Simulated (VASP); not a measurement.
# Li2Nb (P6/mmm) in VASP: a series of runs

One crystal, Li2Nb, is run at these levels: RPBE+D4+U, RPBE; tasks: elastic constants, electric field gradients.

Program: VASP 6.6.1. These are calculated values, not measurements. Logs are shortened: lines on timing, memory, paths and dates and some standing lists are left out, and cuts for length are marked.

## 1. The structure

It takes space group P6/mmm (No. 191, hexagonal). Conventional cell: a = 4.181 Å, b = 4.181 Å, c = 2.673 Å, α = 90.00°, β = 90.00°, γ = 120.00°. Li (site symmetry -6m2) is surrounded by 5 Li at 2.41 to 2.67 Å and 3 Nb at 2.41 Å. Around Nb (site symmetry 6/mmm) lie 6 Li at 2.41 Å and 2 Nb at 2.67 Å.

The cell was built by a generator and needn't be a form met in nature.

## 2. Elastic constants, RPBE+D4+U

Input file POSCAR:

```
Li2Nb
4.1805
    1.000004786509      0.000000000000      0.000000000000
   -0.500002394450      0.866029549097      0.000000000000
    0.000000000000      0.000000000000      0.639361554838
Li Nb
2 1
Direct
    0.3333333300      0.6666666700      0.5000000000
    0.6666666700      0.3333333300      0.5000000000
    0.0000000000      0.0000000000      0.5000000000
```

Input file INCAR.step1:

```
  PREC = Accurate
  ENCUT = 600
  EDIFF = 1E-8
  ISMEAR = 1
  SIGMA = 0.2
  LREAL = F
  LASPH = T
  NELM = 80
  ALGO = Normal
  ISIF = 3
  LWAVE = F
  LCHARG = F
  LMAXMIX = 4
  LDAU = T
  LDAUTYPE = 2
  LDAUL = -1 2
  LDAUU = 0 1
  LDAUJ = 0 0
  LDAUPRINT = 1
  GGA = RP
  IVDW = 13
  IBRION = 2
  NSW = 40
  EDIFFG = -0.002
```

Input file INCAR.step2:

```
  PREC = Accurate
  ENCUT = 600
  EDIFF = 1E-8
  ISMEAR = 1
  SIGMA = 0.2
  LREAL = F
  LASPH = T
  NELM = 80
  ALGO = Normal
  ISIF = 3
  LWAVE = F
  LCHARG = F
  LMAXMIX = 4
  LDAU = T
  LDAUTYPE = 2
  LDAUL = -1 2
  LDAUU = 0 1
  LDAUJ = 0 0
  LDAUPRINT = 1
  GGA = RP
  IVDW = 13
  IBRION = 6
  NFREE = 2
  POTIM = 0.015
  NSW = 1
```

Input file KPOINTS:

```
Automatic mesh
0
Gamma
  5 5 7
```

Potentials or basis: VASP PAW PBE potentials, release 64 (Li_sv, Nb_sv).

The run is started by

```sh
$ cat potpaw_PBE.64/Li_sv/POTCAR potpaw_PBE.64/Nb_sv/POTCAR > POTCAR
$ cp INCAR.step1 INCAR
$ mpirun -np 1 vasp_std > vasp.out
$ cp CONTCAR POSCAR
$ cp INCAR.step2 INCAR
$ mpirun -np 1 vasp_std > vasp.out
```

OUTCAR:

```text
PREC = Accurate
   ENCUT = 600
   EDIFF = 1E-8
   ISMEAR = 1
   LREAL = F
   LASPH = T
   NELM = 80
   ISIF = 3
   GGA = RP
   IVDW = 13
   IBRION = 6
   NFREE = 2
   POTIM = 0.015
   NSW = 1

 ion  position               nearest neighbor table
   1  0.333  0.667  0.500-
   2  0.667  0.333  0.500-
   3  0.000  0.000  0.500-

  LATTYP: Found a hexagonal cell.
 ALAT       =     5.0250275647
 C/A-ratio  =     0.4854493330

  Lattice vectors:

 A1 = (   5.0250275647,  -0.0000000012,   0.0000000000)
 A2 = (  -2.5125137894,   4.3518015269,   0.0000000000)
 A3 = (   0.0000000000,   0.0000000000,   2.4393962796)

Analysis of symmetry for initial positions (statically):
=====================================================================
 Subroutine PRICEL returns:
 Original cell was already a primitive cell.

 Routine SETGRP: Setting up the symmetry group for a
 hexagonal supercell.

 Subroutine GETGRP returns: Found 24 space group operations
 (whereof 24 operations were pure point group operations)
 out of a pool of 24 trial point group operations.

The static configuration has the point symmetry D_6h.

Analysis of symmetry for dynamics (positions and initial velocities):
=====================================================================
 Subroutine PRICEL returns:
 Original cell was already a primitive cell.

 Routine SETGRP: Setting up the symmetry group for a
 hexagonal supercell.

 Subroutine GETGRP returns: Found 24 space group operations
 (whereof 24 operations were pure point group operations)
 out of a pool of 24 trial point group operations.

The dynamic configuration has the point symmetry D_6h.

 Subroutine INISYM returns: Found 24 space group operations
 (whereof 24 operations are pure point group operations),
 and found     1 'primitive' translations

----------------------------------------------------------------------------------------

                                     Primitive cell

  volume of cell :      53.3445

  direct lattice vectors                    reciprocal lattice vectors
     5.025027565 -0.000000001  0.000000000     0.199003884  0.114894946  0.000000000
    -2.512513789  4.351801527  0.000000000     0.000000000  0.229789891  0.000000000
     0.000000000  0.000000000  2.439396280     0.000000000  0.000000000  0.409937495

  length of vectors
     5.025027565  5.025027569  2.439396280     0.229789892  0.229789891  0.409937495

  position of ions in fractional coordinates (direct lattice)
     0.333333330  0.666666670  0.500000000
     0.666666670  0.333333330  0.500000000
     0.000000000  0.000000000  0.500000000

  ion indices of the primitive-cell ions
   primitive index   ion index
                 1           1
                 2           2
                 3           3

----------------------------------------------------------------------------------------

 KPOINTS: Automatic mesh

Automatic generation of k-mesh.
 Grid dimensions read from file:
[... 234 lines left out ...]

------------------------ aborting loop because EDIFF is reached ----------------------------------------

  DFT-D4 for vdW energy calculation
[... 67 lines left out ...]
  FREE ENERGIE OF THE ION-ELECTRON SYSTEM (eV)
  ---------------------------------------------------
  free  energy   TOTEN  =       -10.9944147716 eV

  energy  without entropy=      -10.9904543080  energy(sigma->0) =      -10.99309462

atom =   3  type =  2  l = 2

 onsite density matrix

spin component  1

  0.1724  0.0000  0.0000  0.0000 -0.0000
  0.0000  0.2957  0.0000 -0.0000 -0.0000
  0.0000  0.0000  0.3727 -0.0000  0.0000
  0.0000 -0.0000 -0.0000  0.2957  0.0000
 -0.0000 -0.0000  0.0000  0.0000  0.1724

spin component  2

  0.1724  0.0000  0.0000  0.0000 -0.0000
  0.0000  0.2957  0.0000 -0.0000 -0.0000
  0.0000  0.0000  0.3727 -0.0000  0.0000
  0.0000 -0.0000 -0.0000  0.2957  0.0000
 -0.0000 -0.0000  0.0000  0.0000  0.1724

 occupancies and eigenvectors

  o =  0.1724  v = -0.0000 -0.0000  0.0000 -0.0000 -1.0000  0.0000  0.0000  0.0000  0.0000  0.0000      0.0000  0.0000  0.0000  0.0000  0.0000  0.0000  0.0000  0.0000  0.0000  0.0000
  o =  0.1724  v =  0.0000  0.0000  0.0000  0.0000  0.0000 -0.0000 -0.0000  0.0000 -0.0000 -1.0000      0.0000  0.0000  0.0000  0.0000  0.0000  0.0000  0.0000  0.0000  0.0000  0.0000
  o =  0.1724  v =  0.0000  0.0000  0.0000  0.0000  0.0000  1.0000 -0.0000 -0.0000 -0.0000 -0.0000      0.0000  0.0000  0.0000  0.0000  0.0000  0.0000  0.0000  0.0000  0.0000  0.0000
  o =  0.1724  v =  1.0000 -0.0000 -0.0000 -0.0000 -0.0000  0.0000  0.0000  0.0000  0.0000  0.0000      0.0000  0.0000  0.0000  0.0000  0.0000  0.0000  0.0000  0.0000  0.0000  0.0000
  o =  0.2957  v =  0.0000  0.6849 -0.0000  0.7287 -0.0000  0.0000  0.0000  0.0000  0.0000  0.0000      0.0000  0.0000  0.0000  0.0000  0.0000  0.0000  0.0000  0.0000  0.0000  0.0000
  o =  0.2957  v =  0.0000  0.0000  0.0000  0.0000  0.0000  0.0000  0.6849 -0.0000  0.7287 -0.0000      0.0000  0.0000  0.0000  0.0000  0.0000  0.0000  0.0000  0.0000  0.0000  0.0000
  o =  0.2957  v =  0.0000  0.7287 -0.0000 -0.6849 -0.0000  0.0000  0.0000  0.0000  0.0000  0.0000      0.0000  0.0000  0.0000  0.0000  0.0000  0.0000  0.0000  0.0000  0.0000  0.0000
  o =  0.2957  v =  0.0000  0.0000  0.0000  0.0000  0.0000  0.0000  0.7287 -0.0000 -0.6849 -0.0000      0.0000  0.0000  0.0000  0.0000  0.0000  0.0000  0.0000  0.0000  0.0000  0.0000
  o =  0.3727  v =  0.0000  0.0000  0.0000  0.0000  0.0000  0.0000  0.0000  1.0000 -0.0000  0.0000      0.0000  0.0000  0.0000  0.0000  0.0000  0.0000  0.0000  0.0000  0.0000  0.0000
  o =  0.3727  v =  0.0000  0.0000  1.0000 -0.0000  0.0000  0.0000  0.0000  0.0000  0.0000  0.0000      0.0000  0.0000  0.0000  0.0000  0.0000  0.0000  0.0000  0.0000  0.0000  0.0000

 number of electron      18.9999994 magnetization

 Free energy of the ion-electron system (eV)
  ---------------------------------------------------
  ext. energy  EPLUGINS =         0.00000000
  ---------------------------------------------------
  free energy    TOTEN  =       -10.52698579 eV

  energy without entropy =      -10.52302523  energy(sigma->0) =      -10.52566560

 E-fermi :   4.4414     XC(G=0):  -9.1587

 val. band max:        4.4178404535   @ k =   0.2000  -0.0000   0.2857
 cond. band min:       4.4531387051   @ k =   0.2000   0.2000   0.1429
 fundamental gap:      0.0352982516
 Fermi energy:         4.4413750688

 k-point     1 :       0.0000    0.0000    0.0000
  band No.  band energies     occupation
      1     -50.7096      2.00000
      2     -41.7027      2.00000
      3     -41.6850      2.00000
      4     -26.8268      2.00000
      5     -26.8268      2.00000
      6     -24.8468      2.00000
      7      -0.0183      2.00000
      8       1.7817      2.00000
      9       2.7302      2.00000
     10       2.7302      2.00000
     11       6.9249     -0.00000
     12       6.9249     -0.00000
     13       9.4407      0.00000
[... 338 lines left out ...]
  FREE ENERGIE OF THE ION-ELECTRON SYSTEM (eV)
  ---------------------------------------------------
  free  energy   TOTEN  =       -10.9944147599 eV

  energy  without entropy=      -10.9904542014  energy(sigma->0) =      -10.99309457

 INTERNAL STRAIN TENSORS FROM STRAINED CELLS
 ============================================

 INTERNAL STRAIN TENSOR FOR ION    1 for displacements in x,y,z  (eV/Angst):
          X           Y           Z          XY          YZ          ZX
  --------------------------------------------------------------------------------
  x    -0.00000     0.00000    -0.00000     2.62582     0.00000    -0.00000
  y     2.62731    -2.63224    -0.00000    -0.00001    -0.00001     0.00006
  z    -0.00000     0.00000     0.00000     0.00000    -0.00045    -0.00000

 INTERNAL STRAIN TENSORS FROM DISPLACED ATOMS
 ============================================

 INTERNAL STRAIN TENSOR FOR ION    1 for displacements in x,y,z  (eV/Angst):
          X           Y           Z          XY          YZ          ZX
  --------------------------------------------------------------------------------
  x    -0.00000     0.00000    -0.00000     2.63165     0.00000     0.00000
  y     2.63165    -2.63165    -0.00000     0.00000     0.00000     0.00000
  z     0.00000     0.00000     0.00000     0.00000     0.00000    -0.00000

 INTERNAL STRAIN TENSOR FOR ION    3 for displacements in x,y,z  (eV/Angst):
          X           Y           Z          XY          YZ          ZX
  --------------------------------------------------------------------------------
  x     0.00000     0.00000     0.00000     0.00000     0.00000     0.00000
  y     0.00000     0.00000     0.00000     0.00000     0.00000     0.00000
  z     0.00000     0.00000     0.00000     0.00000     0.00000     0.00000

 Eigenvectors and eigenvalues of the dynamical matrix
 ----------------------------------------------------

   1 f  =   10.288503 THz    64.644574 2PiTHz  343.187535 cm-1    42.549812 meV
             X         Y         Z           dx          dy          dz
     -0.000000  2.901201  1.219698     0.484272   -0.515248    0.000000
      2.512514  1.450600  1.219698    -0.484272    0.515248   -0.000000
      0.000000  0.000000  1.219698    -0.000000    0.000000    0.000000
[... 43 lines left out ...]
   9 f/i=    5.426319 THz    34.094565 2PiTHz  181.002504 cm-1    22.441440 meV
             X         Y         Z           dx          dy          dz
     -0.000000  2.901201  1.219698    -0.000000   -0.000000   -0.707107
      2.512514  1.450600  1.219698     0.000000   -0.000000    0.707107
      0.000000  0.000000  1.219698     0.000000   -0.000000   -0.000000

--------------------------------------------------------------------------------------------------------

 ELASTIC MODULI CONTR FROM IONIC RELAXATION (kBar)
 Direction    XX          YY          ZZ          XY          YZ          ZX
 --------------------------------------------------------------------------------
 XX        -137.0201    137.0201      0.0000      0.0000      0.0000     -0.0000
 YY         137.0201   -137.0201     -0.0000      0.0000     -0.0000      0.0000
 ZZ           0.0000     -0.0000     -0.0000      0.0000     -0.0000      0.0000
 XY           0.0000      0.0000      0.0000   -137.0201      0.0000     -0.0000
 YZ           0.0000     -0.0000     -0.0000      0.0000     -0.0000      0.0000
 ZX          -0.0000      0.0000      0.0000     -0.0000      0.0000     -0.0000
 --------------------------------------------------------------------------------

 TOTAL ELASTIC MODULI (kBar)
 Direction    XX          YY          ZZ          XY          YZ          ZX
 --------------------------------------------------------------------------------
 XX         601.5858    483.1329    -53.9999     -0.0000     -0.0000     -0.0000
 YY         483.1329    601.5858    -53.9999     -0.0000     -0.0000     -0.0000
 ZZ         -53.9999    -53.9999   2854.1273      0.0000     -0.0000      0.0000
 XY          -0.0000     -0.0000      0.0000     59.2264     -0.0000     -0.0000
 YZ          -0.0000     -0.0000     -0.0000     -0.0000   -177.3066      0.0000
 ZX           0.0000     -0.0000      0.0000     -0.0000      0.0000   -177.3066
 --------------------------------------------------------------------------------
```

It took 4.6 min on 1 thread of Intel Xeon 6975P-C (Granite Rapids), shared host; peak memory 0.23 GiB.

Results:

- Relaxed volume: 17.78 Å³/atom
- Relaxed cell: a = 5.025 Å, b = 5.025 Å, c = 2.439 Å, α = 90.00°, β = 90.00°, γ = 120.00°
- Space group after relaxing (to 0.05 Å): P6/mmm (No. 191)
- Voigt bulk modulus: 54 GPa
- Highest phonon frequency at Γ, LO-TO splitting left out: 343 cm⁻¹
- Most unstable mode: 181i cm⁻¹
- Dispersion energy per atom: -0.156 eV

Step by step:
```
step  energy change (eV)  largest force (eV/Å)  pressure (GPa)  volume (Å³)
   1              0.0000                0.0000           17.06        40.45
   2             -1.6545                0.0000            3.55        48.77
   3             -1.7829                0.0000            2.03        51.97
   4             -1.7842                0.0000            2.10        51.75
   5             -1.7926                0.0000           -0.66        53.68
   6             -1.7952                0.0000            0.21        53.03
   7             -1.7958                0.0000            0.04        53.29
   8             -1.7959                0.0000            0.00        53.34
```

Final structure:
```
Li Nb
1.0
     5.02503    0.00000    0.00000
    -2.51251    4.35180    0.00000
     0.00000    0.00000    2.43940
Li Nb
2 1
Direct
  0.33333 0.66667 0.50000
  0.66667 0.33333 0.50000
  0.00000 0.00000 0.50000
```

Phonon frequencies in cm⁻¹ (negative: imaginary):
| q point | frequencies |
| --- | --- |
| (0.000, 0.000, 0.000) | -181 -172 0 0 1 286 286 343 343 |

Elastic tensor in Voigt notation (GPa, in the Cartesian axes of the cell as first typed):
```
 61  50  -5   0   0   0
 50  61  -5   0   0   0
 -5  -5 285   0   0   0
  0   0   0 -18   0   0
  0   0   0   0 -18   0
  0   0   0   0   0   6
```

Eigenvalues of the final occupation matrices:
```
    site  spin  trace               eigenvalues
site 3 d     1   1.31  0.17 0.17 0.30 0.30 0.37
site 3 d     2   1.31  0.17 0.17 0.30 0.30 0.37
```

Clamped-ion elastic tensor (GPa):
```
 75  36  -5   0   0   0
 36  75  -5   0   0   0
 -5  -5 285   0   0   0
  0   0   0 -18   0   0
  0   0   0   0 -18   0
  0   0   0   0   0  20
```

Pressure term: the pressures along x, y and z are 1.3, 1.3 and −0.01 GPa, from the first "in kB" line of OUTCAR. VASP's IBRION = 6 tables leave the pressure out of the nine constants of the upper-left block (C11, C12, …, C33). This is a convention, and it matters only for a stressed cell: the moduli and the test of stability need the slopes of stress against strain, which include it. So each of those nine had the mean of the pressures along its two axes added, and the others, such as C44, are unchanged. For a stress that isn't hydrostatic this is approximate, and the constants may still be off by about 1.3 GPa. That makes C11 61 GPa in place of 60, and the Voigt bulk modulus 54 GPa in place of 53. The table in the OUTCAR excerpt is as VASP printed it.

Caveat: the cutoff is under 1.25 times the usual one of these potentials, so pressure, stress and relaxed cells hold a basis-set (Pulay) error; some modes are imaginary; the volume moved by over 15 % at a fixed basis, so the end points are rough; the elastic tensor has a negative eigenvalue, so either the cell is unstable as it stands or the mesh is too thin; the PAW data sets were made with another functional, which shifts forces and pressure a little; the U is typed as a test and isn't derived for this compound.

(Part 1 of 2 ends here.)
